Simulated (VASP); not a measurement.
Input for VASP

KPOINTS:
```
Automatic mesh
0
Gamma
6 6 6
0 0 0
```

**POSCAR**
```
CdF2
1
    0.0000000000     2.6950000000     2.6950000000
    2.6950000000     0.0000000000     2.6950000000
    2.6950000000     2.6950000000     0.0000000000
Cd F
1 2
Selective dynamics
Direct
 -0.0129870130   0.0129870130   0.0315398887 F F F
  0.2500000000   0.2500000000   0.2500000000 F F F
  0.7500000000   0.7500000000   0.7500000000 F F F
```

**INCAR**
```
SYSTEM = CdF2
PREC = Accurate
ENCUT = 520
EDIFF = 1E-6
NELM = 100
ALGO = Normal
LREAL = .FALSE.
LASPH = .TRUE.
ISMEAR = 0
SIGMA = 0.05
GGA = PE
LMAXMIX = 4
LWAVE = .FALSE.
LCHARG = .FALSE.
ISIF = 2
IBRION = 2
NSW = 40
EDIFFG = -0.01
```

POTCAR, in this order: Cd F (PBE.64 set). Program: vasp_std.

The run wrote:

File standard output:
```
 POSCAR found type information on POSCAR CdF
 POSCAR found :  2 types and       3 ions
 Reading from existing POTCAR
 Reading from existing POTCAR
 LDA part: xc-table for (Slater+PW92), standard interpolation
 POSCAR, INCAR and KPOINTS ok, starting setup
 WAVECAR not read
 entering main loop
       N       E                     dE             d eps       ncg     rms          rms(c)
DAV:   1     0.201488885606E+03    0.20149E+03   -0.15876E+04  2352   0.155E+03
DAV:   2    -0.403739266953E+01   -0.20553E+03   -0.19986E+03  2618   0.386E+02
DAV:   3    -0.124831218778E+02   -0.84457E+01   -0.84274E+01  2498   0.884E+01
DAV:   4    -0.125241834149E+02   -0.41062E-01   -0.41055E-01  2766   0.615E+00
DAV:   5    -0.125243346569E+02   -0.15124E-03   -0.15124E-03  2496   0.323E-01    0.107E+01
DAV:   6    -0.107831012392E+02    0.17412E+01   -0.52362E+00  2993   0.448E+01    0.778E+00
DAV:   7    -0.108253643090E+02   -0.42263E-01   -0.87751E-01  2339   0.101E+01    0.450E+00
DAV:   8    -0.108191621206E+02    0.62022E-02   -0.15619E-01  2473   0.413E+00    0.723E-01
DAV:   9    -0.108101296643E+02    0.90325E-02   -0.42198E-02  2872   0.270E+00    0.892E-02
DAV:  10    -0.108107193304E+02   -0.58967E-03   -0.31461E-03  2383   0.701E-01    0.115E-01
DAV:  11    -0.108108053114E+02   -0.85981E-04   -0.12612E-04  2584   0.140E-01    0.386E-02
DAV:  12    -0.108108331603E+02   -0.27849E-04   -0.48631E-05  2376   0.659E-02    0.190E-02
DAV:  13    -0.108108350375E+02   -0.18772E-05   -0.58317E-06  2592   0.215E-02    0.373E-03
DAV:  14    -0.108108349848E+02    0.52662E-07   -0.54667E-07  1806   0.104E-02
   1 F= -.10810835E+02 E0= -.10810835E+02  d E =-.108108E+02
 curvature:   0.00 expect dE= 0.000E+00 dE for cont linesearch  0.000E+00
 trial: gam= 0.00000 g(F)=  0.000E+00 g(S)=  0.000E+00 ort = 0.000E+00 (trialstep = 0.100E+01)
 search vector abs. value=  0.100E-09
 reached required accuracy - stopping structural energy minimisation
```

File OUTCAR:
```
------------------------ aborting loop because EDIFF is reached ----------------------------------------
  FORCE on cell =-STRESS in cart. coord.  units (eV):
  Direction    XX          YY          ZZ          XY          YZ          ZX
  --------------------------------------------------------------------------------------
  Total        1.6155538      1.7604360      1.7940101      0.1650466      0.0000000      0.0000000
  in kB       66.1189135     72.0484293     73.4224999      6.7547733      0.0000000      0.0000000
  external PRESSURE =      70.5299476 kB  Pullay stress =       0.0000000 kB
  volume of cell :       39.15
      direct lattice vectors                 reciprocal lattice vectors
     0.000000000  2.695000000  2.695000000    -0.185528757  0.185528757  0.185528757
     2.695000000  0.000000000  2.695000000     0.185528757 -0.185528757  0.185528757
     2.695000000  2.695000000  0.000000000     0.185528757  0.185528757 -0.185528757
 POSITION                                       TOTAL-FORCE (eV/Angst)
 -----------------------------------------------------------------------------------
      0.12000      2.74500      2.69500        -0.715609     -0.322514      0.000000
      1.34750      1.34750      1.34750         0.357805      0.161257      0.090169
      4.04250      4.04250      4.04250         0.357805      0.161257     -0.090169
 -----------------------------------------------------------------------------------
    total drift:                                0.000471     -0.000110     -0.000000
  FREE ENERGIE OF THE ION-ELECTRON SYSTEM (eV)
  ---------------------------------------------------
  free  energy   TOTEN  =       -10.8108349848 eV

  energy  without entropy=      -10.8108349848  energy(sigma->0) =      -10.81083498

 reached required accuracy - stopping structural energy minimisation
```
(Selected blocks of OUTCAR.)

### Question
The run ends quietly. Is anything wrong with it?

### Answer
The cause: selective dynamics freezes every atom. The run ends without an error. Against the sound run, the energy per atom (σ→0) rises by 0.017 eV/atom; the pressure rises by 1.00 GPa; the largest force goes up by 0.779 eV/Å; the band gap falls by 0.01 eV. To mend it, correct POSCAR.
POSCAR:
```
CdF2
1
    0.0000000000     2.6950000000     2.6950000000
    2.6950000000     0.0000000000     2.6950000000
    2.6950000000     2.6950000000     0.0000000000
Cd F
1 2
Direct
 -0.0129870130   0.0129870130   0.0315398887
  0.2500000000   0.2500000000   0.2500000000
  0.7500000000   0.7500000000   0.7500000000
```
The mended run (PBE GGA, plane waves, VASP's PBE PAW potentials (set 64)) converges, and its OSZICAR ends with
```
   6 F= -.10861160E+02 E0= -.10861160E+02  d E =-.742957E-03
```

The compound is CdF2 in the fluorite structure. The cell was not relaxed at this level, atoms are displaced from their ideal sites.
